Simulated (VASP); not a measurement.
Calculation: RPBE GGA, VASP's PBE PAW potentials (set 64) (plane waves; VASP).

Input for VASP

### POSCAR
```
K2S
7.6288740
  0.0000000000   0.5000000061   0.5000000061
  0.5000000061   0.0000000000   0.5000000061
  0.5000000061   0.5000000061   0.0000000000
K S
2 1
Cart
  0.2500000030   0.2500000030   0.2500000030
  0.7500000091   0.7500000091   0.7500000091
  0.0000000000   0.0000000000   0.0000000000
```

### KPOINTS
```
kpoints
0
Gamma
 6 6 6
0 0 0
```

INCAR:
```
LCHARG  =  .True.
ALGO  =  Normal   # blocked Davidson
PREC  =  Accurate
LREAL  =  .False.   # projection in real space or not
LASPH  =  .True.   # aspherical one-centre terms
LEFG  =  .True.
ISMEAR  =  -5
NEDOS  =  601
EDIFF  =  1E-7
NELM  =  100
LWAVE  =  .False.
ENCUT  =  520
LORBIT  =  11
ISIF  =  2
GGA  =  RP   # RPBE
SYSTEM  =  K2S
```

POTCAR, in this order: K_sv S (PBE.64 set). Program: vasp_std.

The resulting files:

### OSZICAR
```
       N       E                     dE             d eps       ncg     rms          rms(c)
DAV:   1     0.149845315548E+03    0.14985E+03   -0.10906E+04   512   0.126E+03
DAV:   2     0.162228648621E+01   -0.14822E+03   -0.14724E+03   592   0.330E+02
DAV:   3    -0.100650253556E+02   -0.11687E+02   -0.11670E+02   944   0.715E+01
DAV:   4    -0.103335752213E+02   -0.26855E+00   -0.26847E+00   720   0.104E+01
DAV:   5    -0.103442913425E+02   -0.10716E-01   -0.10716E-01   840   0.136E+00    0.502E+00
DAV:   6    -0.888434272263E+01    0.14599E+01   -0.43468E+00   680   0.846E+00    0.422E+00
DAV:   7    -0.880502477784E+01    0.79318E-01   -0.12218E+00   672   0.404E+00    0.355E+00
DAV:   8    -0.883690784209E+01   -0.31883E-01   -0.21735E-01   592   0.202E+00    0.482E-01
DAV:   9    -0.884037247236E+01   -0.34646E-02   -0.62920E-02   688   0.102E+00    0.608E-01
DAV:  10    -0.885105963755E+01   -0.10687E-01   -0.16055E-02   544   0.624E-01    0.147E-01
DAV:  11    -0.885230434377E+01   -0.12447E-02   -0.46284E-03   632   0.281E-01    0.415E-02
DAV:  12    -0.885309958088E+01   -0.79524E-03   -0.35764E-03   528   0.234E-01    0.996E-02
DAV:  13    -0.885307119105E+01    0.28390E-04   -0.42849E-04   784   0.673E-02    0.216E-02
DAV:  14    -0.885307760515E+01   -0.64141E-05   -0.21875E-05   560   0.211E-02    0.570E-03
DAV:  15    -0.885308004459E+01   -0.24394E-05   -0.58399E-06   584   0.110E-02    0.626E-03
DAV:  16    -0.885308097757E+01   -0.93298E-06   -0.25388E-06   480   0.630E-03    0.124E-03
DAV:  17    -0.885308112651E+01   -0.14894E-06   -0.23437E-07   544   0.226E-03    0.270E-04
DAV:  18    -0.885308113654E+01   -0.10034E-07   -0.21772E-08   488   0.841E-04
   1 F= -.88530811E+01 E0= -.88530811E+01  d E =0.000000E+00
```

**OUTCAR**
```
------------------------ aborting loop because EDIFF is reached ----------------------------------------
  FORCE on cell =-STRESS in cart. coord.  units (eV):
  Direction    XX          YY          ZZ          XY          YZ          ZX
  --------------------------------------------------------------------------------------
  Total       -0.0106408     -0.0106408     -0.0106408     -0.0000000      0.0000000      0.0000000
  in kB       -0.1535902     -0.1535902     -0.1535902     -0.0000000      0.0000000      0.0000000
  external PRESSURE =      -0.1535902 kB  Pullay stress =       0.0000000 kB
  volume of cell :      111.00
      direct lattice vectors                 reciprocal lattice vectors
     0.000000000  3.814437046  3.814437046    -0.131080942  0.131080942  0.131080942
     3.814437046  0.000000000  3.814437046     0.131080942 -0.131080942  0.131080942
     3.814437046  3.814437046  0.000000000     0.131080942  0.131080942 -0.131080942
  FREE ENERGIE OF THE ION-ELECTRON SYSTEM (eV)
  ---------------------------------------------------
  free  energy   TOTEN  =        -8.8530811365 eV

  energy  without entropy=       -8.8530811365  energy(sigma->0) =       -8.85308114

 total charge

# of ion       s       p       d       tot
------------------------------------------
    1        1.965   5.610   0.029   7.604
    2        1.965   5.610   0.029   7.604
    3        1.316   2.394   0.000   3.710
--------------------------------------------------
tot          5.247  13.614   0.057  18.918

 Electric field gradients after diagonalization (V/A^2)
 (convention: |V_zz| > |V_xx| > |V_yy|)
----------------------------------------------------------------------
 ion       V_xx      V_yy      V_zz     asymmetry (V_yy - V_xx)/ V_zz
----------------------------------------------------------------------
   1      -0.000    -0.000     0.001       0.000
   2      -0.000    -0.000     0.001       0.000
   3       0.000     0.000    -0.001       0.000
```
(Selected blocks of OUTCAR.)

The compound is K2S in the antifluorite structure. It was relaxed first, which changed the volume by +9 %.
